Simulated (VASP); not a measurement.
CF4, in a box:

```
C F
1.0
    12.54301    0.00000    0.00000
     0.00000   13.04301    0.00000
     0.00000    0.00000   13.54301
C F
1 4
Cartesian
  6.2715 6.5715 6.7715
  5.1534 6.1274 6.1711
  6.0249 6.7863 8.0757
  7.2438 5.6515 6.6448
  6.6639 7.7208 6.1944
```

Base run:

| Property | Result |
| --- | --- |
| Program | VASP 6.6.1 |
| Functional | optB86b-vdW |
| Potentials or basis | VASP PAW PBE potentials, release 64 (C, F) |
| Cutoff | 400 eV |
| k mesh | 1 × 1 × 1 |
| Occupations | gaussian, width 0.01 eV |
| Spin | no spin polarisation |

Its results: gap between the frontier levels 9.65 eV; largest force 0.090 eV/Å.

The run is repeated on the same cell with these changes: functional from optB86b-vdW to PBEsol. What comes out?

Gap between the frontier levels 9.98 eV; largest force 0.399 eV/Å.

Caveats: the PAW data sets were made with another functional, which shifts forces and pressure a little.

Wall time of the runs with 5 atoms in the input: PBEsol single point, 19 s; optB86b-vdW single point, 5.6 min. They ran on 4 MPI ranks of Intel Xeon 6975P-C (Granite Rapids). This isn't a like-for-like benchmark. The hosts were shared, so the times are rough.
